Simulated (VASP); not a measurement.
Output of a VASP run:

**OSZICAR**
```
       N       E                     dE             d eps       ncg     rms          rms(c)
DAV:   1     0.599732838530E+03    0.59973E+03   -0.26818E+04  2744   0.141E+03
DAV:   2     0.890902481904E+01   -0.59082E+03   -0.55709E+03  2816   0.441E+02
DAV:   3    -0.442128226763E+02   -0.53122E+02   -0.52552E+02  2816   0.147E+02
DAV:   4    -0.451205151139E+02   -0.90769E+00   -0.90367E+00  2824   0.208E+01
DAV:   5    -0.451324997339E+02   -0.11985E-01   -0.11984E-01  2748   0.251E+00    0.203E+01
DAV:   6    -0.417509699642E+02    0.33815E+01   -0.20262E+01  3080   0.343E+01    0.166E+01
DAV:   7    -0.416868812367E+02    0.64089E-01   -0.13758E+00  2632   0.103E+01    0.111E+01
DAV:   8    -0.416220597359E+02    0.64822E-01   -0.16823E-01  2792   0.315E+00    0.573E+00
DAV:   9    -0.416081203379E+02    0.13939E-01   -0.30679E-02  2836   0.189E+00    0.832E-01
DAV:  10    -0.416088075739E+02   -0.68724E-03   -0.10151E-02  2780   0.603E-01    0.156E-01
DAV:  11    -0.416089365272E+02   -0.12895E-03   -0.35923E-04  2692   0.139E-01    0.829E-02
DAV:  12    -0.416089794840E+02   -0.42957E-04   -0.22932E-05  2708   0.306E-02    0.305E-02
DAV:  13    -0.416089923139E+02   -0.12830E-04   -0.43461E-06  2400   0.141E-02    0.156E-02
DAV:  14    -0.416089928288E+02   -0.51492E-06   -0.75474E-07  1516   0.650E-03
   1 F= -.41608993E+02 E0= -.41608991E+02  d E =-.308537E-05  mag=    10.0000
```

### OUTCAR
```
------------------------ aborting loop because EDIFF is reached ----------------------------------------
  FORCE on cell =-STRESS in cart. coord.  units (eV):
  Direction    XX          YY          ZZ          XY          YZ          ZX
  --------------------------------------------------------------------------------------
  Total       -8.5142997     -8.5142997     -9.2957521     -0.0000000      0.0000000      0.0000000
  in kB     -168.5254586   -168.5254586   -183.9929215     -0.0000000      0.0000000      0.0000000
  external PRESSURE =    -173.6812796 kB  Pullay stress =       0.0000000 kB
  volume of cell :       80.95
      direct lattice vectors                 reciprocal lattice vectors
     4.920816000  0.000000000  0.000000000     0.203218328  0.000000000  0.000000000
     0.000000000  4.920816000  0.000000000     0.000000000  0.203218328  0.000000000
     0.000000000  0.000000000  3.342872000     0.000000000  0.000000000  0.299143970
 POSITION                                       TOTAL-FORCE (eV/Angst)
 -----------------------------------------------------------------------------------
      2.46041      2.46041      1.67144         0.000000      0.000000     -0.000000
      0.00000      0.00000      0.00000         0.000000      0.000000     -0.000000
      3.42080      3.42080      0.00000        -0.058118     -0.058118     -0.000000
      1.50001      1.50001      0.00000         0.058118      0.058118      0.000000
      3.96042      0.96040      1.67144         0.058118     -0.058118     -0.000000
      0.96040      3.96042      1.67144        -0.058118      0.058118     -0.000000
 -----------------------------------------------------------------------------------
    total drift:                               -0.000000      0.000000     -0.000000
  FREE ENERGIE OF THE ION-ELECTRON SYSTEM (eV)
  ---------------------------------------------------
  free  energy   TOTEN  =       -41.6089928288 eV

  energy  without entropy=      -41.6089897435  energy(sigma->0) =      -41.60899129

 total charge

# of ion       s       p       d       tot
------------------------------------------
    1        0.165   6.141   4.938  11.244
    2        0.165   6.141   4.938  11.244
    3        1.758   4.350   0.000   6.108
    4        1.758   4.350   0.000   6.108
    5        1.758   4.350   0.000   6.108
    6        1.758   4.350   0.000   6.108
--------------------------------------------------
tot          7.365  29.680   9.875  46.920

 magnetization (x)

# of ion       s       p       d       tot
------------------------------------------
    1        0.021   0.017   4.519   4.557
    2        0.021   0.017   4.519   4.557
    3        0.008   0.085   0.000   0.094
    4        0.008   0.085   0.000   0.094
    5        0.008   0.085   0.000   0.094
    6        0.008   0.085   0.000   0.094
--------------------------------------------------
tot          0.075   0.375   9.039   9.489
```
(Selected blocks of OUTCAR.)

File POSCAR:
```
MnF2
1
    4.9208160000     0.0000000000     0.0000000000
    0.0000000000     4.9208160000     0.0000000000
    0.0000000000     0.0000000000     3.3428720000
Mn F
2 4
Direct
  0.5000000000   0.5000000000   0.5000000000
  0.0000000000   0.0000000000   0.0000000000
  0.6951700000   0.6951700000   0.0000000000
  0.3048300000   0.3048300000   0.0000000000
  0.8048300000   0.1951700000   0.5000000000
  0.1951700000   0.8048300000   0.5000000000
```

Task: Reconstruct the remaining input files.

Result: One answer among several that fit: the input of the run itself, LDA (Ceperley-Alder, Perdew-Zunger), plane waves, VASP's LDA PAW potentials (set 64).

KPOINTS:
```
Automatic mesh
0
G
  4 4 5
```

### INCAR
```
# general
SYSTEM  = MnF2
PREC    = Accurate
ENCUT   = 400
LREAL   = .FALSE.
LASPH   = .TRUE.

# electronic loop
EDIFF   = 1E-6
NELM    = 100
ALGO    = Normal
LMAXMIX = 4

# smearing
ISMEAR  = -1
SIGMA   = 0.05

# spin
ISPIN   = 2

# ions
ISIF    = 2

# output
LWAVE   = .FALSE.
LCHARG  = .FALSE.
LORBIT  = 11
```

POTCAR, in this order: Mn_pv F (LDA.64 set). Program: vasp_std. The INCAR's line for the spin-polarised start is left out here.

At this cut-off the stress carries a Pulay error, which pulls relaxed volumes low. The run has a spin-polarised start. Other spin orders were not tried in this run.

The structure comes from a computed database's MnF2 entry; how it stands against other phases isn't given here. The cell was not relaxed at this level. The run is one of a series of settings (GGA removed, POTCAR Mn_pv F (LDA.64 set) against the base run), some of them coarse on purpose.
